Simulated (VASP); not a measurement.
Calculation: LDA (Ceperley-Alder, Perdew-Zunger), VASP's LDA PAW potentials (set 64) (plane waves; VASP).

A VASP calculation is set up with these files.

INCAR:
```
# general
SYSTEM  = TiSe2
PREC    = Accurate
ENCUT   = 480   # plane-wave cut-off (eV)
LREAL   = F   # projection in real space or not
LASPH   = T   # aspherical one-centre terms

# electronic loop
EDIFF   = 1E-6   # SCF stop (eV)
NELM    = 100   # most electronic steps
ALGO    = Normal   # blocked Davidson
LMAXMIX = 4

# smearing
ISMEAR  = 1   # Methfessel-Paxton
SIGMA   = 0.1

# ions
IBRION  = 2
NSW     = 60
ISIF    = 3
EDIFFG  = -0.02   # ionic stop

# output
LWAVE   = F
LCHARG  = F
```

### KPOINTS
```
K-points
0
G
9 9 5
```

**POSCAR**
```
TiSe2
1
    3.4351147664    -0.0000000000    -0.0000000000
   -1.7175573832     2.9748967170     0.0000000000
   -0.0000000000    -0.0000000000     5.8015508910
Ti Se
1 2
Direct
  0.0000000000   0.0000000000   0.0000000000
  0.3333330000   0.6666670000   0.2647787293
  0.6666670000   0.3333330000   0.7352212707
```

POTCAR, in this order: Ti_sv Se (LDA.64 set). Program: vasp_std.

The resulting files:

OSZICAR:
```
       N       E                     dE             d eps       ncg     rms          rms(c)
DAV:   1     0.192817778179E+03    0.19282E+03   -0.11295E+04  1600   0.140E+03
DAV:   2    -0.456633875274E+01   -0.19738E+03   -0.19549E+03  1816   0.363E+02
DAV:   3    -0.224751309390E+02   -0.17909E+02   -0.17334E+02  2384   0.996E+01
DAV:   4    -0.230001877308E+02   -0.52506E+00   -0.52489E+00  2016   0.174E+01
DAV:   5    -0.230213116247E+02   -0.21124E-01   -0.21123E-01  2456   0.299E+00    0.130E+01
DAV:   6    -0.219086837994E+02    0.11126E+01   -0.42995E+01  2192   0.481E+01    0.106E+01
DAV:   7    -0.205815781630E+02    0.13271E+01   -0.25399E+01  2280   0.339E+01    0.486E+00
DAV:   8    -0.203737768486E+02    0.20780E+00   -0.29651E+00  1984   0.132E+01    0.168E+00
DAV:   9    -0.203414354561E+02    0.32341E-01   -0.27917E-01  1976   0.426E+00    0.391E-01
DAV:  10    -0.203417645373E+02   -0.32908E-03   -0.15097E-02  1936   0.113E+00    0.196E-01
DAV:  11    -0.203418600166E+02   -0.95479E-04   -0.10005E-02  2360   0.652E-01    0.150E-01
DAV:  12    -0.203415087617E+02    0.35125E-03   -0.19969E-03  2224   0.291E-01    0.377E-02
DAV:  13    -0.203415107594E+02   -0.19977E-05   -0.36916E-05  1808   0.534E-02    0.162E-02
DAV:  14    -0.203415065379E+02    0.42215E-05   -0.26790E-05  2168   0.347E-02    0.334E-03
DAV:  15    -0.203415065444E+02   -0.65565E-08   -0.44638E-07   960   0.597E-03
   1 F= -.20341507E+02 E0= -.20341212E+02  d E =-.203415E+02
       N       E                     dE             d eps       ncg     rms          rms(c)
DAV:   1    -0.203615760270E+02   -0.20069E-01   -0.49083E-01  1992   0.874E+00    0.129E+00
DAV:   2    -0.203569114113E+02    0.46646E-02   -0.33175E-01  1952   0.508E+00    0.731E-01
DAV:   3    -0.203424441298E+02    0.14467E-01   -0.14143E-01  2120   0.247E+00    0.289E-01
DAV:   4    -0.203412339943E+02    0.12101E-02   -0.98676E-03  1680   0.924E-01    0.668E-02
DAV:   5    -0.203414475939E+02   -0.21360E-03   -0.10292E-03  2176   0.194E-01    0.620E-02
DAV:   6    -0.203415494757E+02   -0.10188E-03   -0.18463E-04  2616   0.752E-02    0.448E-02
DAV:   7    -0.203416053487E+02   -0.55873E-04   -0.11617E-04  2064   0.779E-02    0.105E-02
DAV:   8    -0.203416047328E+02    0.61587E-06   -0.36258E-05  1904   0.372E-02    0.880E-03
DAV:   9    -0.203416054274E+02   -0.69463E-06   -0.31002E-06  1336   0.142E-02
   2 F= -.20341605E+02 E0= -.20341360E+02  d E =-.988830E-04
       N       E                     dE             d eps       ncg     rms          rms(c)
DAV:   1    -0.203467275986E+02   -0.51229E-02   -0.11420E-01  1992   0.420E+00    0.610E-01
DAV:   2    -0.203452263487E+02    0.15012E-02   -0.67731E-02  1896   0.234E+00    0.341E-01
DAV:   3    -0.203423907105E+02    0.28356E-02   -0.32261E-02  2080   0.118E+00    0.160E-01
DAV:   4    -0.203420134553E+02    0.37726E-03   -0.30330E-03  1784   0.509E-01    0.358E-02
DAV:   5    -0.203420643442E+02   -0.50889E-04   -0.24245E-04  2072   0.104E-01    0.285E-02
DAV:   6    -0.203420902365E+02   -0.25892E-04   -0.49216E-05  2696   0.341E-02    0.214E-02
DAV:   7    -0.203421024374E+02   -0.12201E-04   -0.33597E-05  1904   0.475E-02    0.907E-03
DAV:   8    -0.203421025785E+02   -0.14115E-06   -0.82777E-06  1800   0.241E-02
   3 F= -.20342103E+02 E0= -.20341833E+02  d E =-.596034E-03
       N       E                     dE             d eps       ncg     rms          rms(c)
DAV:   1    -0.203425465729E+02   -0.44414E-03   -0.15306E-02  1688   0.152E+00    0.113E-01
DAV:   2    -0.203423904176E+02    0.15616E-03   -0.25210E-03  1688   0.359E-01    0.927E-02
DAV:   3    -0.203422832886E+02    0.10713E-03   -0.12118E-03  2000   0.257E-01    0.459E-02
DAV:   4    -0.203422353351E+02    0.47954E-04   -0.19046E-04  2088   0.992E-02    0.857E-03
DAV:   5    -0.203422343828E+02    0.95226E-06   -0.11188E-05  1688   0.290E-02    0.410E-03
DAV:   6    -0.203422343326E+02    0.50244E-07   -0.53054E-07   880   0.654E-03
   4 F= -.20342234E+02 E0= -.20341990E+02  d E =-.131754E-03
```

File OUTCAR:
```
------------------------ aborting loop because EDIFF is reached ----------------------------------------
  FORCE on cell =-STRESS in cart. coord.  units (eV):
  Direction    XX          YY          ZZ          XY          YZ          ZX
  --------------------------------------------------------------------------------------
  Total        0.0114407      0.0114407     -0.0490544     -0.0000000      0.0000000      0.0000000
  in kB        0.3076216      0.3076216     -1.3189919     -0.0000000      0.0000000      0.0000000
  external PRESSURE =      -0.2345829 kB  Pullay stress =       0.0000000 kB
  volume of cell :       59.59
      direct lattice vectors                 reciprocal lattice vectors
     3.444513915 -0.000000000 -0.000000000     0.290316725  0.167614436 -0.000000000
    -1.722256958  2.983036619  0.000000000     0.000000000  0.335228872 -0.000000000
     0.000000000  0.000000000  5.799092441    -0.000000000 -0.000000000  0.172440776
  FREE ENERGIE OF THE ION-ELECTRON SYSTEM (eV)
  ---------------------------------------------------
  free  energy   TOTEN  =       -20.3422343326 eV

  energy  without entropy=      -20.3415027401  energy(sigma->0) =      -20.34199047

 reached required accuracy - stopping structural energy minimisation
```
(Selected blocks of OUTCAR.)

### CONTCAR
```
TiSe2
   1.00000000000000
     3.4445139151127595   -0.0000000000000000   -0.0000000000000000
    -1.7222569575563798    2.9830366190880686    0.0000000000000000
     0.0000000000000000    0.0000000000000000    5.7990924411156266
  Ti              Se
     1     2
Direct
     0.0000000000000000    0.0000000000000000    0.0000000000000000
     0.3333330000000032    0.6666669999999968    0.2649612241905619
     0.6666669999999968    0.3333330000000032    0.7350387758094381
```

File OUTCAR:
```
 val. band max:        5.5631346695   @ k =   0.4444   0.0000   0.4000

 cond. band min:       5.6179858861   @ k =   0.0000   0.4444   0.2000


 Fermi energy:         5.6106087083

 k-point     1 :       0.0000    0.0000    0.0000
  band No.  band energies     occupation
      1     -51.0238      2.00000
      2     -27.6695      2.00000
      3     -27.6347      2.00000
      4     -27.6347      2.00000
      5      -8.7053      2.00000
      6      -6.9794      2.00000
      7      -0.1823      2.00000
      8       3.3911      2.00000
      9       3.3911      2.00000
     10       6.1393     -0.00000
     11       6.1820     -0.00000
     12       6.1820     -0.00000
     13       6.2152     -0.00000
     14       6.3871     -0.00000
     15       6.3871     -0.00000
     16       9.1413      0.00000

 k-point     2 :       0.1111    0.0000    0.0000
  band No.  band energies     occupation
      1     -51.0225      2.00000
      2     -27.6662      2.00000
      3     -27.6496      2.00000
      4     -27.6380      2.00000
      5      -8.5557      2.00000
      6      -6.9298      2.00000
      7       0.0122      2.00000
      8       3.0553      2.00000
      9       3.4306      2.00000
     10       4.9490      2.00000
     11       5.5144      2.04136
     12       5.9775     -0.00000
     13       6.1483     -0.00000
     14       6.7547     -0.00000
     15       6.9019     -0.00000
     16       8.8949      0.00000

 k-point     3 :       0.2222    0.0000    0.0000
  band No.  band energies     occupation
      1     -51.0190      2.00000
      2     -27.6872      2.00000
      3     -27.6576      2.00000
      4     -27.6464      2.00000
      5      -8.1370      2.00000
      6      -6.8044      2.00000
      7       0.5639      2.00000
      8       2.3344      2.00000
      9       3.1854      2.00000
     10       3.4993      2.00000
     11       4.8511      2.00000
     12       5.1522      2.00000
     13       5.9924     -0.00000
...
```

The compound is TiSe2 in the 1T layered structure. This run relaxes it. Symmetry was kept, so distortions that lower it aren't found. The start is the result of an earlier pass.
